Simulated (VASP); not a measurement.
# CsLiI2 (CuAu-ordered zincblende type (invented)) (P-4m2) in VASP: notebook

CsLiI2 (CuAu-ordered zincblende type (invented)) is run at these levels: PBEsol; tasks: single point, relaxation of cell and atoms.

All numbers are computed with VASP 6.6.1; they aren't measurements. Logs are shortened: lines on timing, memory, paths and dates and some standing lists are left out, and cuts for length are marked.

## Step 1: The cell of the first run

Symmetry: P-4m2, No. 115, tetragonal system. Conventional cell: a = 5.013 Å, b = 5.013 Å, c = 7.796 Å, α = 90.00°, β = 90.00°, γ = 90.00°. Li (site symmetry -4m2) has 4 I at 2.81 Å within 3.7 Å. Within 4.8 Å of Cs (site symmetry -4m2) lie 4 I at 3.62 Å. I (site symmetry 2mm) has 2 Li at 2.81 Å and 2 Cs at 3.62 Å within 3.7 Å.

## Step 2: Single point, PBEsol (strain hydro of -0.005, then relaxed in part)

File INCAR:

```
SYSTEM = CsLiI2
ALGO = Normal
EDIFF = 1E-6
ENCUT = 520
GGA = PS
ISIF = 2
ISMEAR = 0
LASPH = .True.
LCHARG = .False.
LREAL = .False.
LWAVE = .False.
NBANDS = 21
NELM = 80
PREC = Accurate
SIGMA = 0.01
```

File KPOINTS:

```
k-points
0
Gamma
  4 4 4
  0 0 0
```

File POSCAR:

```
CsLiI2
1.0
    5.0126682294      0.0000000000      0.0000000000
    0.0000000000      5.0126682294      0.0000000000
    0.0000000000      0.0000000000      7.7960305548
Li Cs I
1 1 2
Direct
    0.0000000000      0.0000000000      0.0000000000
    0.5000000000      0.5000000000      0.5000000000
    0.0000000000      0.5000000000      0.1641622746
    0.5000000000      0.0000000000      0.8358377254
```

Potentials or basis: VASP PAW PBE potentials, release 64 (Li_sv, Cs_sv, I).

The run is started by

```console
$ cat potpaw_PBE.64/Li_sv/POTCAR potpaw_PBE.64/Cs_sv/POTCAR potpaw_PBE.64/I/POTCAR > POTCAR
$ mpirun -np 1 vasp_std > vasp.out
```

OUTCAR:

```text
SYSTEM = CsLiI2
   EDIFF = 1E-6
   ENCUT = 520
   GGA = PS
   ISIF = 2
   ISMEAR = 0
   LASPH = .True.
   LREAL = .False.
   NELM = 80
   PREC = Accurate

 ion  position               nearest neighbor table
   1  0.000  0.000  0.000-   3 2.81   4 2.81   3 2.81   4 2.81
   2  0.500  0.500  0.500-
   3  0.000  0.500  0.164-   1 2.81   1 2.81
   4  0.500  0.000  0.836-   1 2.81   1 2.81

  LATTYP: Found a simple tetragonal cell.
 ALAT       =     5.0126682294
 C/A-ratio  =     1.5552656186

  Lattice vectors:

 A1 = (   5.0126682294,   0.0000000000,   0.0000000000)
 A2 = (   0.0000000000,   5.0126682294,   0.0000000000)
 A3 = (   0.0000000000,   0.0000000000,   7.7960305548)

Analysis of symmetry for initial positions (statically):
=====================================================================
 Subroutine PRICEL returns:
 Original cell was already a primitive cell.

 Routine SETGRP: Setting up the symmetry group for a
 simple tetragonal supercell.

 Subroutine GETGRP returns: Found  8 space group operations
 (whereof  8 operations were pure point group operations)
 out of a pool of 16 trial point group operations.

The static configuration has the point symmetry D_2d.

Analysis of symmetry for dynamics (positions and initial velocities):
=====================================================================
 Subroutine PRICEL returns:
 Original cell was already a primitive cell.

 Routine SETGRP: Setting up the symmetry group for a
 simple tetragonal supercell.

 Subroutine GETGRP returns: Found  8 space group operations
 (whereof  8 operations were pure point group operations)
 out of a pool of 16 trial point group operations.

The dynamic configuration has the point symmetry D_2d.

 Subroutine INISYM returns: Found  8 space group operations
 (whereof  8 operations are pure point group operations),
 and found     1 'primitive' translations

----------------------------------------------------------------------------------------

                                     Primitive cell

  volume of cell :     195.8896

  direct lattice vectors                    reciprocal lattice vectors
     5.012668229  0.000000000  0.000000000     0.199494551  0.000000000  0.000000000
     0.000000000  5.012668229  0.000000000     0.000000000  0.199494551  0.000000000
     0.000000000  0.000000000  7.796030555     0.000000000  0.000000000  0.128270405

  length of vectors
     5.012668229  5.012668229  7.796030555     0.199494551  0.199494551  0.128270405

  position of ions in fractional coordinates (direct lattice)
     0.000000000  0.000000000  0.000000000
     0.500000000  0.500000000  0.500000000
     0.000000000  0.500000000  0.164162275
     0.500000000  0.000000000  0.835837725

  ion indices of the primitive-cell ions
   primitive index   ion index
                 1           1
                 2           2
                 3           3
                 4           4

----------------------------------------------------------------------------------------

 KPOINTS: k-points

Automatic generation of k-mesh.
 Grid dimensions read from file:
 generate k-points for:    4    4    4

 Generating k-lattice:

  Cartesian coordinates                     Fractional coordinates (reciprocal lattice)
     0.049873638  0.000000000  0.000000000     0.250000000  0.000000000  0.000000000
     0.000000000  0.049873638  0.000000000     0.000000000  0.250000000  0.000000000
     0.000000000  0.000000000  0.032067601     0.000000000  0.000000000  0.250000000

  Length of vectors
     0.049873638  0.049873638  0.032067601

  Shift w.r.t. Gamma in fractional coordinates (k-lattice)
     0.000000000  0.000000000  0.000000000

 Subroutine IBZKPT returns following result:
 ===========================================

 Found     18 irreducible k-points:

 Following reciprocal coordinates:
            Coordinates               Weight
  0.000000  0.000000  0.000000      1.000000
  0.250000  0.000000  0.000000      4.000000
  0.500000  0.000000  0.000000      2.000000
  0.250000  0.250000  0.000000      4.000000
  0.500000  0.250000  0.000000      4.000000
  0.500000  0.500000  0.000000      1.000000
[... 10 lines left out ...]
  0.500000  0.250000  0.500000      4.000000
  0.500000  0.500000  0.500000      1.000000
   k-points           NKPTS =     18   k-points in BZ     NKDIM =     18   number of bands    NBANDS=     21
   number of dos      NEDOS =    301   number of ions     NIONS =      4
   total plane-waves  NPLWV =  96000
   dimension x,y,z NGX =    40 NGY =   40 NGZ =   60
   dimension x,y,z NGXF=    80 NGYF=   80 NGZF=  120
   ions per type =               1   1   2
   NGX,Y,Z   is equivalent  to a cutoff of  13.27, 13.27, 12.79 a.u.
   NGXF,Y,Z  is equivalent  to a cutoff of  26.53, 26.53, 25.59 a.u.
 SYSTEM =  CsLiI2
   PREC   = accura    normal or accurate (medium, high low for compatibility)
   ISTART =      0    job   : 0-new  1-cont  2-samecut
   ICHARG =      2    charge: 1-file 2-atom 10-const
   ISPIN  =      1    spin polarized calculation?
   LNONCOLLINEAR =      F non collinear calculations
   LSORBIT =      F    spin-orbit coupling
   LASPH  =      T    aspherical Exc in radial PAW
   ENCUT  =  520.0 eV  38.22 Ry    6.18 a.u.   9.32  9.32 14.50*2*pi/ulx,y,z
   NELM   =     80;   NELMIN=  2; NELMDL= -5     # of ELM steps
   EDIFF  = 0.1E-05   stopping-criterion for ELM
   LREAL  =      F    real-space projection
   EDIFFG = 0.1E-04   stopping-criterion for IOM
   NSW    =      0    number of steps for IOM
   IBRION =     -1    ionic relax: 0-MD 1-quasi-New 2-CG
   NFREE  =      0    steps in history (QN), initial steepest desc. (CG)
   ISIF   =      2    stress and relaxation
   ISYM   =      2    0-nonsym 1-usesym 2-fastsym
   POTIM  = 0.5000    time-step for ionic-motion
   TEBEG  =    0.0;   TEEND  =   0.0 temperature during run
   PSTRESS=    0.0 pullay stress
   NELECT =      26.0000    total number of electrons
   NUPDOWN=      -1.0000    fix difference up-down
   EMIN   =  10.00;   EMAX   =-10.00  energy-range for DOS
   EFERMI =   0.00;   METHOD = LEGACY
   ISMEAR =     0;   SIGMA  =   0.01  broadening in eV -4-tet -1-fermi 0-gaus
   EFERMI_NEDOS =   21; number of points for ismear=-14 and -15
   IALGO  =     38    algorithm
   IMIX   =      4    mixing-type and parameters
     AMIX     =   0.40;   BMIX     =  1.00
     AMIX_MAG =   1.60;   BMIX_MAG =  1.00
  volume/ion in A,a.u.               =      48.97       330.48
  Fermi-wavevector in a.u.,A,eV,Ry     =   0.835081  1.578075  9.488171  0.697361
  Thomas-Fermi vector in A             =   1.948580
   LORBIT       =      0    0 simple, 1 ext, 2 COOP (PROOUT), +10 PAW based schemes
   GGA     = PS    functional components
   LHFCALC =     F    Hartree Fock is set to
   AEXX    =    0.0000 exact exchange contribution
   IVDW    =     0    specifies the selected vdW correction
   LEPSILON=     F    determine dielectric tensor
   LRPA    =     F    only Hartree local field effects (RPA)
 non-spin polarized calculation
 Gauss-broadening in eV      SIGMA  =   0.01
  energy-cutoff  :      520.00
  volume of cell :      195.89
 maximum number of plane-waves:      5313
 NGX is ok and might be reduce to    40
   NGX = 19   NGY = 19   NGZ = 29

 number of electron      26.0000003 magnetization

 Free energy of the ion-electron system (eV)
  ---------------------------------------------------
  ext. energy  EPLUGINS =         0.00000000
  ---------------------------------------------------
  free energy    TOTEN  =       -11.46461491 eV

  energy without entropy =      -11.46461491  energy(sigma->0) =      -11.46461491

 E-fermi :  -0.2128     XC(G=0):  -6.7091

 val. band max:       -0.3877505082   @ k =   0.5000   0.5000   0.0000
 cond. band min:       2.8941122049   @ k =   0.0000   0.0000   0.0000
 fundamental gap:      3.2818627131
 Fermi energy:        -0.2128030953

 k-point     1 :       0.0000    0.0000    0.0000
  band No.  band energies     occupation
      1     -44.6517      2.00000
      2     -20.8493      2.00000
      3     -11.2226      2.00000
      4     -11.0335      2.00000
      5      -7.6783      2.00000
      6      -7.6783      2.00000
[... 13 lines left out ...]
     20       6.7286      0.00000
     21       6.9134      0.00000

 k-point     2 :       0.2500    0.0000    0.0000
  band No.  band energies     occupation
      1     -44.6516      2.00000
      2     -20.8452      2.00000
      3     -11.1819      2.00000
      4     -11.0463      2.00000
      5      -7.7431      2.00000
      6      -7.6698      2.00000
[... 13 lines left out ...]
     20       6.4951      0.00000
     21       6.8387      0.00000

 k-point     3 :       0.5000    0.0000    0.0000
  band No.  band energies     occupation
      1     -44.6516      2.00000
      2     -20.8411      2.00000
      3     -11.1051      2.00000
      4     -11.0955      2.00000
      5      -7.7896      2.00000
      6      -7.6611      2.00000
[... 13 lines left out ...]
     20       6.4673      0.00000
     21       6.9130      0.00000
[... 313 lines left out ...]
 k-point    17 :       0.5000    0.2500    0.5000
  band No.  band energies     occupation
      1     -44.6516      2.00000
      2     -20.8370      2.00000
      3     -11.0882      2.00000
      4     -11.0855      2.00000
      5      -7.7861      2.00000
      6      -7.7304      2.00000
[... 13 lines left out ...]
     20       7.1011      0.00000
     21       7.3212      0.00000

 k-point    18 :       0.5000    0.5000    0.5000
  band No.  band energies     occupation
      1     -44.6515      2.00000
      2     -20.8330      2.00000
      3     -11.0724      2.00000
      4     -11.0724      2.00000
      5      -7.7742      2.00000
      6      -7.7742      2.00000
[... 13 lines left out ...]
     20       7.1768      0.00000
     21       7.3084      0.00000

------------------------ aborting loop because EDIFF is reached ----------------------------------------

  FORCE on cell =-STRESS in cart. coord.  units (eV):
  Direction    XX          YY          ZZ          XY          YZ          ZX
  --------------------------------------------------------------------------------------
  -------------------------------------------------------------------------------------
  Total        0.2127342      0.2127342      0.2576377      0.0000000      0.0000000     -0.0000000
  in kB        1.7399488      1.7399488      2.1072133      0.0000000      0.0000000     -0.0000000
  external PRESSURE =       1.8623703 kB  Pullay stress =       0.0000000 kB

 VOLUME and BASIS-vectors are now :
 -----------------------------------------------------------------------------
  energy-cutoff  :      520.00
  volume of cell :      195.89
      direct lattice vectors                 reciprocal lattice vectors
     5.012668229  0.000000000  0.000000000     0.199494551  0.000000000  0.000000000
     0.000000000  5.012668229  0.000000000     0.000000000  0.199494551  0.000000000
     0.000000000  0.000000000  7.796030555     0.000000000  0.000000000  0.128270405

 POSITION                                       TOTAL-FORCE (eV/Angst)
 -----------------------------------------------------------------------------------
      0.00000      0.00000      0.00000         0.000000      0.000000      0.000000
      2.50633      2.50633      3.89802         0.000000      0.000000      0.000000
      0.00000      2.50633      1.27981         0.000000      0.000000     -0.006106
      2.50633      0.00000      6.51622        -0.000000     -0.000000      0.006106
 -----------------------------------------------------------------------------------
    total drift:                                0.000000      0.000000     -0.000000

  FREE ENERGIE OF THE ION-ELECTRON SYSTEM (eV)
  ---------------------------------------------------
  free  energy   TOTEN  =       -11.4646149069 eV

  energy  without entropy=      -11.4646149069  energy(sigma->0) =      -11.46461491
```

It took 60 s on 1 thread of Intel Xeon Platinum 8488C (Sapphire Rapids), shared host; peak memory 0.33 GiB.

What came out:

```yaml
Free_energy: -11.4646 eV
Largest_force: 0.006 eV/Å
Band_gap_on_the_k_mesh: 3.28 eV (least direct gap 3.48 eV)
```

Forces in eV/Å, atoms in the order of the input:
```
Li   0.000  0.000  0.000
Cs   0.000  0.000  0.000
I    0.000  0.000 -0.006
I    0.000  0.000  0.006
```

Caveat: the cell differs from its parent crystal (strain hydro of -0.005, then relaxed in part); the cutoff is under 1.25 times the usual one of these potentials, so pressure, stress and relaxed cells hold a basis-set (Pulay) error; the PAW data sets were made with another functional, which shifts forces and pressure a little; spin-orbit coupling is left out, which moves the levels of the heavy elements. A k mesh can miss the band edges.

[end of part 1 of 2]
